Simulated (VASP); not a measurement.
Au2Br2F11 (a cell with a defect), 15 atoms in the cell. The cell holds a defect, 15 atoms: a = 5.352 Å, b = 5.891 Å, c = 8.729 Å, α = 91.03°, β = 103.42°, γ = 89.88°. The cell was built by a generator and needn't be a form met in nature.

```yaml
Program: VASP 6.6.1
Task: single point
Functional: PBE
Potentials_or_basis: VASP PAW PBE potentials, release 64 (F, Br, Au)
Cutoff: 520 eV
k_mesh: 3 × 3 × 2
Occupations: fermi-dirac, width 0.05 eV
Spin: no spin polarisation
Dipole_correction: no
Further_INCAR_settings: LREAL = Auto; ALGO = Fast; EDIFF = 1e-06; NBANDS = 70
```

Potentials or basis: VASP PAW PBE potentials, release 64 (F, Br, Au).

Command:

```bash
$ cat potpaw_PBE.64/F/POTCAR potpaw_PBE.64/Br/POTCAR potpaw_PBE.64/Au/POTCAR > POTCAR
$ mpirun -np 1 vasp_std > vasp.out
```

Hardware: 1 thread of Intel(R) Xeon(R) 6975P-C (Granite Rapids) (shared host).

Estimate the wall time of this run.

It took 3.8 min on 1 thread of Intel(R) Xeon(R) 6975P-C (Granite Rapids), on a shared host, peak memory 0.4 GiB. Counts: scf iterations 19, k points 10.
